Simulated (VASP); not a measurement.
# GeS, self-consistent run: which settings are enough?

GeS, molecule in box, 2 atoms in the cell. RPBE; PAW potentials S, Ge_d (PBE set). VASP 6.6.1. The cell is changed on purpose: last atom moved by 0.08 Å along z.

Wanted: energy within 2 meV/atom.

What the run is for: energy; Accuracy asked: standard.

POSCAR:
```
GeS
1.0
    9.0000000000      0.0000000000      0.0000000000
    0.0000000000      9.0000000000      0.0000000000
    0.0000000000      0.0000000000     12.0000000000
S Ge
1 1
Direct
    0.5014444400      0.5023333300      0.4189964200
    0.5014444400      0.5023333300      0.5933369200
```

The series start from Plane-wave cutoff (eV): 400; Electronic threshold (eV): 1e-6; Aspherical gradient terms in the spheres (LASPH): yes; Projection operators (LREAL): Auto, ROPT -0.00025; Delay and inner steps: defaults. Each series keeps the choices made before it, and each single choice may use up half of a tolerance.

## Plane-wave cutoff (eV)

| Plane-wave cutoff (eV) | Energy less reference (meV/atom) | SCF iterations | Time (s) |
|---|---|---|---|
| 310 | 2.3 | 23 | 38 |
| 360 | 0.7 | 22 | 44 |
| 400 | 0.9 | 22 | 48 |
| 460 | 0.6 | 23 | 63 |
| 560 (reference) | 0.0 | 22 | 83 |

Chosen: 360, the loosest value from which every tighter one stays within half of the tolerance.

## Electronic threshold (eV)

| Electronic threshold (eV) | Energy less reference (meV/atom) | SCF iterations | Time (s) |
|---|---|---|---|
| 0.001 | 5.1 | 10 | 19 |
| 0.0001 | 0.0 | 18 | 32 |
| 1e-5 | 0.0 | 20 | 37 |
| 1e-6 | 0.0 | 22 | 44 |
| 1e-7 | 0.0 | 26 | 48 |
| 1e-8 (reference) | 0.0 | 28 | 51 |

Chosen: 0.0001.

## Aspherical gradient terms in the spheres (LASPH)

| Aspherical gradient terms in the spheres (LASPH) | Energy less reference (meV/atom) | SCF iterations | Time (s) |
|---|---|---|---|
| yes | 0.0 | 18 | 32 |
| no | 0.8 | 18 | 31 |

Chosen: yes; no other choice that stays within half of the tolerance saves 30 % of the time.

## Projection operators (LREAL)

| Projection operators (LREAL) | Energy less reference (meV/atom) | SCF iterations | Time (s) |
|---|---|---|---|
| Auto, ROPT -0.005 | -3.1 | 18 | 36 |
| Auto, ROPT -0.002 | -3.7 | 18 | 36 |
| Auto, ROPT -0.001 | -0.2 | 18 | 35 |
| Auto, ROPT -0.0005 | 0.0 | 18 | 33 |
| Auto, ROPT -0.00025 | -0.3 | 18 | 32 |
| Auto, ROPT -0.0001 | -0.2 | 18 | 32 |
| False (reference) | 0.0 | 18 | 33 |

Chosen: Auto, ROPT -0.001.

Taking the looser value saves no time here.

## Delay and inner steps

| Delay and inner steps | Energy less reference (meV/atom) | SCF iterations | Time (s) |
|---|---|---|---|
| defaults | 0.0 | 18 | 35 |
| NELMDL=-2 | 0.0 | 18 | 43 |
| NELMDL=-8 | 0.0 | 21 | 34 |
| NELMDL=-12 | 0.0 | 25 | 39 |
| NRMM=2 | 0.0 | 19 | 36 |
| NRMM=6 | 0.0 | 18 | 34 |
| WEIMIN=0.001 | 0.0 | 18 | 34 |

Chosen: defaults.

## All choices together

| Input | Energy less reference (meV/atom) | Time (s) |
|---|---|---|
| the program's defaults (naive) | 10.3 | 11 |
| chosen settings | 0.6 | 35 |
| reference settings throughout | 0.0 | 88 |

The tolerance is met.

## The input

INCAR:
```
SYSTEM = GeS
  GGA = RP
  ISMEAR = 0
  SIGMA = 0.03
  LWAVE = .FALSE.
  LCHARG = .FALSE.
  ISIF = 0
  PREC = Accurate
  LASPH = .TRUE.
  LREAL = Auto
  ALGO = Normal
  EDIFF = 1E-4
  NELM = 120
  GGA_COMPAT = .FALSE.
  ENCUT = 360
  EFERMI = MIDGAP
  ROPT = -0.001 -0.001
```

KPOINTS:
```
k-points
0
Gamma
  1 1 1
```

Commands:
```
cat potpaw_PBE.64/S/POTCAR potpaw_PBE.64/Ge_d/POTCAR > POTCAR
mpirun -np 1 vasp_gam > vasp.out
```

The chosen input took VASP 6.6.1 35 s on 1 core (Intel Xeon Platinum 8259CL @ 2.50GHz (Skylake/Cascade Lake)), a shared host.

## An input that fails: too few bands

VASP's message: The number of bands is not sufficient to hold all electrons. I am sorry, but this calculation does not make sense. If you want to calculate only selected states, you need to set either EFERMI or EREF. EREF specifies around which energy states are supposed to be calculated. I found NBANDS = 9, NELECT = ….

Changes against the starting input:
```
- NELM = 120
+ NELM = 75
+ NBANDS = 9
```
